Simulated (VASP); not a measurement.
# LaP (F-43m) in VASP: further runs, part 2 of 2

VASP 6.6.1. Earlier steps stand in the parts before.

## 4. Single point, r2SCAN (36.48 Å³/atom)

This run uses another cell than the first one, of 36.48 Å³/atom.

Input file POSCAR:

```
LaP
1.0
    0.0000000000      3.3163968422      3.3163968422
    3.3163968422      0.0000000000      3.3163968422
    3.3163968422      3.3163968422      0.0000000000
La P
1 1
Direct
    0.0000000000      0.0000000000      0.0000000000
    0.2500000000      0.2500000000      0.2500000000
```

Input file INCAR.step1:

```
SYSTEM = LaP
  PREC = Accurate
  ENCUT = 550
  ISMEAR = 0
  SIGMA = 0.05
  LREAL = .FALSE.
  LASPH = .TRUE.
  NELM = 200
  NBANDS = 15
  GGA = PE
  ALGO = Normal
  EDIFF = 1E-5
  LWAVE = .TRUE.
  LCHARG = .FALSE.
  GGA_COMPAT = .FALSE.
  LMAXMIX = 6
```

Input file INCAR.step2:

```
SYSTEM = LaP
  PREC = Accurate
  ENCUT = 550
  EDIFF = 1E-6
  ISMEAR = 0
  SIGMA = 0.05
  LREAL = .FALSE.
  LASPH = .TRUE.
  NELM = 200
  ALGO = Normal
  ISIF = 2
  LWAVE = .FALSE.
  LCHARG = .FALSE.
  METAGGA = R2SCAN
  LMIXTAU = .TRUE.
  NBANDS = 15
  ISTART = 1
  GGA_COMPAT = .FALSE.
  LMAXMIX = 6
```

Input file KPOINTS:

```
Automatic mesh
0
G
  6 6 6
  0 0 0
```

Potentials or basis: VASP PAW PBE potentials, release 64 (La, P).

Command:

```console
cat potpaw_PBE.64/La/POTCAR potpaw_PBE.64/P/POTCAR > POTCAR
cp INCAR.step1 INCAR
mpirun -np 1 vasp_std > vasp.out
cp INCAR.step2 INCAR
mpirun -np 1 vasp_std > vasp.out
```

OUTCAR:

```text
SYSTEM = LaP
   PREC = Accurate
   ENCUT = 550
   EDIFF = 1E-6
   ISMEAR = 0
   LREAL = .FALSE.
   LASPH = .TRUE.
   NELM = 200
   ISIF = 2
   METAGGA = R2SCAN
   ISTART = 1

 ion  position               nearest neighbor table
   1  0.000  0.000  0.000-   2 2.87   2 2.87   2 2.87   2 2.87
   2  0.250  0.250  0.250-   1 2.87   1 2.87   1 2.87   1 2.87

  LATTYP: Found a face centered cubic cell.
 ALAT       =     6.6327936844

  Lattice vectors:

 A1 = (   0.0000000000,   3.3163968422,   3.3163968422)
 A2 = (   3.3163968422,   0.0000000000,   3.3163968422)
 A3 = (   3.3163968422,   3.3163968422,   0.0000000000)

Analysis of symmetry for initial positions (statically):
=====================================================================
 Subroutine PRICEL returns:
 Original cell was already a primitive cell.

 Routine SETGRP: Setting up the symmetry group for a
 face centered cubic supercell.

 Subroutine GETGRP returns: Found 24 space group operations
 (whereof 24 operations were pure point group operations)
 out of a pool of 48 trial point group operations.

The static configuration has the point symmetry T_d .

Analysis of symmetry for dynamics (positions and initial velocities):
=====================================================================
 Subroutine PRICEL returns:
 Original cell was already a primitive cell.

 Routine SETGRP: Setting up the symmetry group for a
 face centered cubic supercell.

 Subroutine GETGRP returns: Found 24 space group operations
 (whereof 24 operations were pure point group operations)
 out of a pool of 48 trial point group operations.

The dynamic configuration has the point symmetry T_d .

 Subroutine INISYM returns: Found 24 space group operations
 (whereof 24 operations are pure point group operations),
 and found     1 'primitive' translations

----------------------------------------------------------------------------------------

                                     Primitive cell

  volume of cell :      72.9507
[... 109 lines left out ...]
   LEPSILON=     F    determine dielectric tensor
   LRPA    =     F    only Hartree local field effects (RPA)
 non-spin polarized calculation
 Gauss-broadening in eV      SIGMA  =   0.05
  energy-cutoff  :      550.00
  volume of cell :       72.95
 maximum number of plane-waves:      2158
   NGX = 17   NGY = 17   NGZ = 17

 number of electron      16.0000001 magnetization

 Free energy of the ion-electron system (eV)
  ---------------------------------------------------
  ext. energy  EPLUGINS =         0.00000000
  ---------------------------------------------------
  free energy    TOTEN  =       -41.39130557 eV

  energy without entropy =      -41.39130557  energy(sigma->0) =      -41.39130557

 E-fermi :   3.8587     XC(G=0):  -8.6466

 val. band max:        3.5961720824   @ k =  -0.3333   0.5000   0.1667
 cond. band min:       5.3639380639   @ k =  -0.3333   0.5000   0.1667
 fundamental gap:      1.7677659814
 Fermi energy:         3.8587326275

 k-point     1 :       0.0000    0.0000    0.0000
  band No.  band energies     occupation
      1     -29.2806      2.00000
      2     -12.5011      2.00000
      3     -12.5011      2.00000
      4     -12.5011      2.00000
      5      -5.1394      2.00000
      6       2.3376      2.00000
      7       2.3376      2.00000
      8       2.3376      2.00000
      9       5.7649      0.00000
     10       6.9633      0.00000
     11       6.9633      0.00000
     12       6.9633      0.00000
     13       7.0225      0.00000
     14       7.0226      0.00000
[... 257 lines left out ...]
      2     -12.8088      2.00000
      3     -12.6301      2.00000
      4     -12.5983      2.00000
      5      -4.3582      2.00000
      6       2.1036      2.00000
      7       3.0545      2.00000
      8       3.5962      2.00000
      9       5.3639      0.00000
     10       6.5480      0.00000
     11       6.8527      0.00000
     12       6.9567      0.00000
     13       7.0352      0.00000
     14       7.1577      0.00000
     15       7.2382      0.00000

------------------------ aborting loop because EDIFF is reached ----------------------------------------

  FORCE on cell =-STRESS in cart. coord.  units (eV):
  Direction    XX          YY          ZZ          XY          YZ          ZX
  --------------------------------------------------------------------------------------
  -------------------------------------------------------------------------------------
  Total       -0.0519141     -0.0519141     -0.0519141     -0.0000000     -0.0000000      0.0000000
  in kB       -1.1401627     -1.1401627     -1.1401627     -0.0000000     -0.0000000      0.0000000
  external PRESSURE =      -1.1401627 kB  Pullay stress =       0.0000000 kB

 VOLUME and BASIS-vectors are now :
 -----------------------------------------------------------------------------
  energy-cutoff  :      550.00
  volume of cell :       72.95
      direct lattice vectors                 reciprocal lattice vectors
     0.000000000  3.316396842  3.316396842    -0.150766034  0.150766034  0.150766034
     3.316396842  0.000000000  3.316396842     0.150766034 -0.150766034  0.150766034
     3.316396842  3.316396842  0.000000000     0.150766034  0.150766034 -0.150766034

 POSITION                                       TOTAL-FORCE (eV/Angst)
 -----------------------------------------------------------------------------------
      0.00000      0.00000      0.00000         0.000000      0.000000      0.000000
      1.65820      1.65820      1.65820        -0.000000     -0.000000     -0.000000
 -----------------------------------------------------------------------------------
    total drift:                               -0.000000     -0.000000     -0.000000

  FREE ENERGIE OF THE ION-ELECTRON SYSTEM (eV)
  ---------------------------------------------------
  free  energy   TOTEN  =       -41.3913055732 eV

  energy  without entropy=      -41.3913055732  energy(sigma->0) =      -41.39130557
```

OSZICAR.step1:

```text
N       E                     dE             d eps       ncg     rms          rms(c)
DAV:   1     0.136764045996E+03    0.13676E+03   -0.58285E+03   488   0.128E+03
DAV:   2     0.431195917032E+01   -0.13245E+03   -0.12146E+03   599   0.190E+02
DAV:   3    -0.126182928120E+02   -0.16930E+02   -0.16536E+02   700   0.105E+02
DAV:   4    -0.134042419376E+02   -0.78595E+00   -0.78166E+00   877   0.190E+01
DAV:   5    -0.134403770902E+02   -0.36135E-01   -0.36112E-01   696   0.397E+00    0.477E+00
DAV:   6    -0.125622889210E+02    0.87809E+00   -0.31203E+00   832   0.731E+00    0.323E+00
DAV:   7    -0.125144562950E+02    0.47833E-01   -0.31238E-01   856   0.308E+00    0.161E+00
DAV:   8    -0.125259481260E+02   -0.11492E-01   -0.81484E-02   841   0.272E+00    0.383E-01
DAV:   9    -0.125272140547E+02   -0.12659E-02   -0.14108E-02   937   0.104E+00    0.224E-01
DAV:  10    -0.125280022006E+02   -0.78815E-03   -0.16468E-03   832   0.413E-01    0.974E-02
DAV:  11    -0.125281946124E+02   -0.19241E-03   -0.10322E-03   897   0.268E-01    0.360E-02
DAV:  12    -0.125282125168E+02   -0.17904E-04   -0.19680E-04   937   0.105E-01    0.888E-03
DAV:  13    -0.125282202803E+02   -0.77636E-05   -0.16299E-05   568   0.255E-02
   1 F= -.12528220E+02 E0= -.12528220E+02  d E =-.540957E-14
```

Wall time 3.1 min (1 thread of Intel Xeon 8259CL, shared host); peak memory 0.23 GiB.

What came out:

```
Free energy            : -41.3913 eV
Pressure               : -0.1 GPa
Band gap on the k mesh : 1.77 eV
```

Levels at points of the mesh, in eV from the valence-band top:
```csv
k point,band 4,band 5,band 6,band 7,band 8,band 9,band 10,band 11,band 12,band 13
"(0.00, 0.00, 0.00)",-16.10,-8.74,-1.26,-1.26,-1.26,2.17,3.37,3.37,3.37,3.43
"(0.50, 0.00, 0.00)",-16.14,-8.16,-1.09,-0.84,-0.84,2.88,3.17,3.18,3.18,3.51
"(0.50, 0.50, 0.00)",-16.19,-7.96,-1.89,-0.01,-0.01,1.85,3.04,3.29,3.39,3.39
```

Caveat: the PAW data sets were made with another functional, which shifts forces and pressure a little; spin-orbit coupling is left out, which moves the levels of the heavy elements.

## 5. The runs side by side

```tsv
cell	gap on the mesh (eV)	pressure (GPa)
a = 4.686 Å, angles 60.0°, 2 atoms	1.77	0.0
a = 4.692 Å, angles 60.0°, 2 atoms	1.77	-0.2
a = 4.690 Å, angles 60.0°, 2 atoms	1.77	-0.1
```

Alike in all rows: task single point; level r2SCAN; potentials or basis VASP PAW PBE potentials, release 64 (La, P); no spin polarisation; k mesh 6 × 6 × 6; cutoff (eV) 550; smearing gaussian 0.05 eV.

Caveats: the PAW data sets were made with another functional, which shifts forces and pressure a little; spin-orbit coupling is left out, which moves the levels of the heavy elements.

Absolute energies hang on the potentials; compare differences alone.
